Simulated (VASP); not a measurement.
# CdAg (Amm2) in VASP: a series of runs

Runs on CdAg. Level: PBEsol. Tasks: electric field gradients.

Everything below comes from runs of VASP 6.6.1. Logs are shortened: lines on timing, memory, paths and dates and some standing lists are left out, and cuts for length are marked.

## 1. The cell of the first run

The typed cell holds 2 atoms: a = 3.981 Å, b = 2.459 Å, c = 2.459 Å, α = 60.09°, β = 90.00°, γ = 90.00°.

## 2. Electric field gradients, PBEsol (10.43 Å³/atom)

Contents of INCAR:

```
ALGO = Normal ; EDIFF = 1E-8
ENCUT = 520 ; GGA = PS
ISIF = 2 ; ISMEAR = -1
LASPH = T ; LCHARG = F
LEFG = T ; LREAL = F
LWAVE = F ; NBANDS = 18
NELM = 60 ; PREC = Accurate
SIGMA = 0.05
```

Contents of KPOINTS:

```
k-points
0
Gamma
  8 14 14
```

Contents of POSCAR:

```
CdAg
1.0
    3.9807279192      0.0000000000      0.0000000000
    0.0000000000      1.2310116498      2.1281903801
    0.0000000000     -1.2310116498      2.1281903801
Cd Ag
1 1
Direct
    0.5000000000      0.6669509240      0.6669509240
    0.0000000000      0.3330490760      0.3330490760
```

Potentials or basis: VASP PAW PBE potentials, release 64 (Cd, Ag).

On the command line:

```console
> cat potpaw_PBE.64/Cd/POTCAR potpaw_PBE.64/Ag/POTCAR > POTCAR
> mpirun -np 1 vasp_std > vasp.out
```

OUTCAR:

```text
EDIFF = 1E-8
   ENCUT = 520
   GGA = PS
   ISIF = 2
   ISMEAR = -1
   LASPH = T
   LREAL = F
   NELM = 60
   PREC = Accurate

 ion  position               nearest neighbor table
   1  0.500  0.667  0.667-   2 2.44   2 2.44   2 2.44   2 2.44   2 2.45   2 2.45   2 3.46   2 3.46
                             2 3.47   2 3.47   2 3.47   2 3.47
   2  0.000  0.333  0.333-   1 2.44   1 2.44   1 2.44   1 2.44   1 2.45   1 2.45   1 3.46   1 3.46
                             1 3.47   1 3.47   1 3.47   1 3.47

  LATTYP: Found a base centered orthorhombic cell.
 ALAT       =     2.4620232996
 B/A-ratio  =     1.7288141671
 C/A-ratio  =     1.6168522531

  Lattice vectors:

 A1 = (   0.0000000000,   1.2310116498,  -2.1281903801)
 A2 = (   0.0000000000,   1.2310116498,   2.1281903801)
 A3 = (   3.9807279192,   0.0000000000,   0.0000000000)

Analysis of symmetry for initial positions (statically):
=====================================================================
 Subroutine PRICEL returns:
 Original cell was already a primitive cell.

 Routine SETGRP: Setting up the symmetry group for a
 base centered orthorhombic supercell.

 Subroutine GETGRP returns: Found  4 space group operations
 (whereof  4 operations were pure point group operations)
 out of a pool of  8 trial point group operations.

The static configuration has the point symmetry C_2v.

Analysis of symmetry for dynamics (positions and initial velocities):
=====================================================================
 Subroutine PRICEL returns:
 Original cell was already a primitive cell.

 Routine SETGRP: Setting up the symmetry group for a
 base centered orthorhombic supercell.

 Subroutine GETGRP returns: Found  4 space group operations
 (whereof  4 operations were pure point group operations)
 out of a pool of  8 trial point group operations.

The dynamic configuration has the point symmetry C_2v.

 Subroutine INISYM returns: Found  4 space group operations
 (whereof  4 operations are pure point group operations),
 and found     1 'primitive' translations

----------------------------------------------------------------------------------------

                                     Primitive cell

  volume of cell :      20.8576

  direct lattice vectors                    reciprocal lattice vectors
     3.980727919  0.000000000  0.000000000     0.251210336  0.000000000  0.000000000
     0.000000000  1.231011650  2.128190380     0.000000000  0.406169999  0.234941387
     0.000000000 -1.231011650  2.128190380     0.000000000 -0.406169999  0.234941387

  length of vectors
     3.980727919  2.458573565  2.458573565     0.251210336  0.469224385  0.469224385

  position of ions in fractional coordinates (direct lattice)
     0.500000000  0.666950924  0.666950924
     0.000000000  0.333049076  0.333049076

  ion indices of the primitive-cell ions
   primitive index   ion index
                 1           1
                 2           2

----------------------------------------------------------------------------------------

 KPOINTS: k-points

Automatic generation of k-mesh.
 Grid dimensions read from file:
 generate k-points for:    8   14   14

 Generating k-lattice:

  Cartesian coordinates                     Fractional coordinates (reciprocal lattice)
     0.031401292  0.000000000  0.000000000     0.125000000  0.000000000  0.000000000
     0.000000000  0.029012143  0.016781528     0.000000000  0.071428571  0.000000000
     0.000000000 -0.029012143  0.016781528     0.000000000  0.000000000  0.071428571

  Length of vectors
     0.031401292  0.033516027  0.033516027

  Shift w.r.t. Gamma in fractional coordinates (k-lattice)
     0.000000000  0.000000000  0.000000000

 Subroutine IBZKPT returns following result:
 ===========================================

 Found    285 irreducible k-points:

 Following reciprocal coordinates:
            Coordinates               Weight
  0.000000  0.000000  0.000000      1.000000
  0.125000  0.000000  0.000000      2.000000
  0.250000  0.000000  0.000000      2.000000
  0.375000  0.000000  0.000000      2.000000
  0.500000  0.000000  0.000000      1.000000
  0.000000  0.071429  0.000000      4.000000
[... 16 lines left out ...]
  0.250000  0.285714  0.000000      8.000000
  0.375000  0.285714  0.000000      8.000000
 [... further k-points ...]
   k-points           NKPTS =    285   k-points in BZ     NKDIM =    285   number of bands    NBANDS=     18
   number of dos      NEDOS =    301   number of ions     NIONS =      2
   total plane-waves  NPLWV =   9720
   dimension x,y,z NGX =    30 NGY =   18 NGZ =   18
   dimension x,y,z NGXF=    60 NGYF=   36 NGZF=   36
   ions per type =               1   1
   NGX,Y,Z   is equivalent  to a cutoff of  12.53, 12.17, 12.17 a.u.
   NGXF,Y,Z  is equivalent  to a cutoff of  25.06, 24.34, 24.34 a.u.
 SYSTEM =  unknown system
   PREC   = accura    normal or accurate (medium, high low for compatibility)
   ISTART =      0    job   : 0-new  1-cont  2-samecut
   ICHARG =      2    charge: 1-file 2-atom 10-const
   ISPIN  =      1    spin polarized calculation?
   LNONCOLLINEAR =      F non collinear calculations
   LSORBIT =      F    spin-orbit coupling
   LASPH  =      T    aspherical Exc in radial PAW
   ENCUT  =  520.0 eV  38.22 Ry    6.18 a.u.   7.40  4.57  4.57*2*pi/ulx,y,z
   NELM   =     60;   NELMIN=  2; NELMDL= -5     # of ELM steps
   EDIFF  = 0.1E-07   stopping-criterion for ELM
   LREAL  =      F    real-space projection
   EDIFFG = 0.1E-06   stopping-criterion for IOM
   NSW    =      0    number of steps for IOM
   IBRION =     -1    ionic relax: 0-MD 1-quasi-New 2-CG
   NFREE  =      0    steps in history (QN), initial steepest desc. (CG)
   ISIF   =      2    stress and relaxation
   ISYM   =      2    0-nonsym 1-usesym 2-fastsym
   POTIM  = 0.5000    time-step for ionic-motion
   TEBEG  =    0.0;   TEEND  =   0.0 temperature during run
   PSTRESS=    0.0 pullay stress
   NELECT =      23.0000    total number of electrons
   NUPDOWN=      -1.0000    fix difference up-down
   EMIN   =  10.00;   EMAX   =-10.00  energy-range for DOS
   EFERMI =   0.00;   METHOD = LEGACY
   ISMEAR =    -1;   SIGMA  =   0.05  broadening in eV -4-tet -1-fermi 0-gaus
   EFERMI_NEDOS =   21; number of points for ismear=-14 and -15
   IALGO  =     38    algorithm
   IMIX   =      4    mixing-type and parameters
     AMIX     =   0.40;   BMIX     =  1.00
     AMIX_MAG =   1.60;   BMIX_MAG =  1.00
  volume/ion in A,a.u.               =      10.43        70.38
  Fermi-wavevector in a.u.,A,eV,Ry     =   1.691333  3.196156 38.920915  2.860607
  Thomas-Fermi vector in A             =   2.773119
   LORBIT       =      0    0 simple, 1 ext, 2 COOP (PROOUT), +10 PAW based schemes
   GGA     = PS    functional components
   LHFCALC =     F    Hartree Fock is set to
   AEXX    =    0.0000 exact exchange contribution
   IVDW    =     0    specifies the selected vdW correction
   LEPSILON=     F    determine dielectric tensor
   LRPA    =     F    only Hartree local field effects (RPA)
 non-spin polarized calculation
  energy-cutoff  :      520.00
  volume of cell :       20.86
 maximum number of plane-waves:       578
 NGX is ok and might be reduce to    30
   NGX = 15   NGY =  9   NGZ =  9

 number of electron      23.0000010 magnetization

 Free energy of the ion-electron system (eV)
  ---------------------------------------------------
  ext. energy  EPLUGINS =         0.00000000
  ---------------------------------------------------
  free energy    TOTEN  =         2.00503814 eV

  energy without entropy =        2.00771400  energy(sigma->0) =        2.00637607

 E-fermi :  14.7327     XC(G=0): -15.6314

 val. band max:       14.6250351970   @ k =   0.1250   0.5000   0.5000
 cond. band min:      14.7695268199   @ k =   0.1250  -0.2143   0.0714
 fundamental gap:      0.1444916229
 Fermi energy:        14.7326647879

 k-point     1 :       0.0000    0.0000    0.0000
  band No.  band energies     occupation
      1      -0.6971      2.00000
      2       0.4834      2.00000
      3       2.0954      2.00000
      4       2.1252      2.00000
      5       3.8078      2.00000
      6       3.8201      2.00000
[... 10 lines left out ...]
     17      36.7725      0.00000
     18      36.8436      0.00000

 k-point     2 :       0.1250    0.0000    0.0000
  band No.  band energies     occupation
      1      -0.5904      2.00000
      2       0.6229      2.00000
      3       2.0778      2.00000
      4       2.1074      2.00000
      5       3.7941      2.00000
      6       3.8058      2.00000
[... 10 lines left out ...]
     17      36.3217      0.00000
     18      36.3974      0.00000

 k-point     3 :       0.2500    0.0000    0.0000
  band No.  band energies     occupation
      1      -0.3569      2.00000
      2       1.0920      2.00000
      3       2.0388      2.00000
      4       2.0680      2.00000
      5       3.7540      2.00000
      6       3.7647      2.00000
[... 10 lines left out ...]
     17      35.7651      0.00000
     18      35.8371      0.00000

 k-point     4 :       0.3750    0.0000    0.0000
  band No.  band energies     occupation
      1      -0.1602      2.00000
      2       1.9303      2.00000
      3       2.0043      2.00000
      4       2.0331      2.00000
      5       3.7059      2.00000
      6       3.7158      2.00000
[... 10 lines left out ...]
     17      35.5598      0.00000
     18      35.6222      0.00000

 k-point     5 :       0.5000    0.0000    0.0000
  band No.  band energies     occupation
      1      -0.0876      2.00000
      2       1.9912      2.00000
      3       2.0198      2.00000
      4       2.7232      2.00000
      5       3.4554      2.00000
      6       3.6840      2.00000
[... 10 lines left out ...]
     17      35.5779      0.00000
     18      35.6336      0.00000

 k-point     6 :       0.0000    0.0714    0.0000
  band No.  band energies     occupation
      1      -0.4910      2.00000
      2       0.6051      2.00000
      3       2.0023      2.00000
      4       2.2533      2.00000
      5       3.6217      2.00000
      6       3.7626      2.00000
[... 307 lines left out ...]
 k-point    21 :       0.0000    0.2857    0.0000
  band No.  band energies     occupation
      1       0.1948      2.00000
      2       1.7083      2.00000
      3       1.7362      2.00000
      4       3.1298      2.00000
      5       3.1856      2.00000
      6       3.9343      2.00000
[... 10 lines left out ...]
     17      32.3277      0.00000
     18      33.0609      0.00000

 k-point    22 :       0.1250    0.2857    0.0000
  band No.  band energies     occupation
      1       0.2157      2.00000
      2       1.4154      2.00000
      3       2.0213      2.00000
      4       3.2155      2.00000
      5       3.2281      2.00000
      6       3.9309      2.00000
[... 10 lines left out ...]
     17      31.7726      0.00000
     18      33.7311      0.00000

 k-point    23 :       0.2500    0.2857    0.0000
  band No.  band energies     occupation
      1       0.2729      2.00000
      2       1.2259      2.00000
      3       2.0855      2.00000
      4       3.3419      2.00000
      5       3.5291      2.00000
      6       3.9128      2.00000
[... 10 lines left out ...]
     17      31.3264      0.00000
     18      34.0559      0.00000

 k-point    24 :       0.3750    0.2857    0.0000
  band No.  band energies     occupation
      1       0.3533      2.00000
      2       1.1141      2.00000
      3       2.0074      2.00000
      4       3.4857      2.00000
      5       3.8672      2.00000
      6       3.9033      2.00000
[... 10 lines left out ...]
     17      31.1364      0.00000
     18      33.6799      0.00000

 [... further k-points ...]
[... 5 lines left out ...]
  --------------------------------------------------------------------------------------
  -------------------------------------------------------------------------------------
  Total       32.1709025     31.9269716     32.0348864      0.0000000      0.0000000      0.0000000
  in kB     2471.2045633   2452.4670405   2460.7565067      0.0000000      0.0000000      0.0000000
  external PRESSURE =    2461.4760368 kB  Pullay stress =       0.0000000 kB

 VOLUME and BASIS-vectors are now :
 -----------------------------------------------------------------------------
  energy-cutoff  :      520.00
  volume of cell :       20.86
      direct lattice vectors                 reciprocal lattice vectors
     3.980727919  0.000000000  0.000000000     0.251210336  0.000000000  0.000000000
     0.000000000  1.231011650  2.128190380     0.000000000  0.406169999  0.234941387
     0.000000000 -1.231011650  2.128190380     0.000000000 -0.406169999  0.234941387

 POSITION                                       TOTAL-FORCE (eV/Angst)
 -----------------------------------------------------------------------------------
      1.99036      0.00000      2.83880         0.000000      0.000000      0.000703
      0.00000      0.00000      1.41758         0.000000      0.000000     -0.000703
 -----------------------------------------------------------------------------------
    total drift:                                0.000000     -0.000000      0.000012

  FREE ENERGIE OF THE ION-ELECTRON SYSTEM (eV)
  ---------------------------------------------------
  free  energy   TOTEN  =         2.0050381408 eV

  energy  without entropy=        2.0077139972  energy(sigma->0) =        2.00637607

 Electric field gradients (V/A^2)
---------------------------------------------------------------------
 ion       V_xx      V_yy      V_zz      V_xy      V_xz      V_yz
---------------------------------------------------------------------
   1     -28.700    15.337    13.363    -0.000    -0.000     0.000
   2      18.090    -8.267    -9.823    -0.000    -0.000    -0.000
---------------------------------------------------------------------

 Electric field gradients after diagonalization (V/A^2)
 (convention: |V_zz| > |V_xx| > |V_yy|)
----------------------------------------------------------------------
 ion       V_xx      V_yy      V_zz     asymmetry (V_yy - V_xx)/ V_zz
----------------------------------------------------------------------
   1      15.337    13.363   -28.700       0.069
   2      -9.823    -8.267    18.090       0.086
----------------------------------------------------------------------

           NMR quadrupolar parameters

 Cq : quadrupolar parameter    Cq=e*Q*V_zz/h
 eta: asymmetry parameters     (V_yy - V_xx)/ V_zz
 Q  : nuclear electric quadrupole moment in mb (millibarn)
----------------------------------------------------------------------
 ion       Cq(MHz)       eta       Q (mb)
----------------------------------------------------------------------
   1      -0.069       0.069       1.000
   2       0.044       0.086       1.000
----------------------------------------------------------------------
```

It took 33 s on 1 thread of Intel Xeon 6975P-C (Granite Rapids), shared host; peak memory 0.22 GiB.

What came out:

- Free energy: 2.0050 eV
- Pressure: 246.1 GPa
- Band gap on the k mesh: zero (an odd number of electrons rules out a gap without spin polarisation)
- Largest electric field gradient by atom: Cd -28.7; Ag +18.1 V/Å²

Stress tensor (GPa, compression positive):
```
247.12   0.00   0.00
  0.00 245.25   0.00
  0.00   0.00 246.08
```

Electric field gradients, principal values (V/Å²):
| atom | least | middle | greatest (by size) |
| --- | --- | --- | --- |
| 1 Cd | 13.363 | 15.337 | -28.700 |
| 2 Ag | -8.267 | -9.823 | 18.090 |

Caveat: the cell stands under pressure; without QUAD_EFG the Cq values of the log hold for a quadrupole moment of 1 mb, not for the nuclei; the PAW data sets were made with another functional, which shifts forces and pressure a little.

(Continued in part 2 of 2.)

The gap in the log of VASP goes by the Fermi energy; the results here count the filled bands.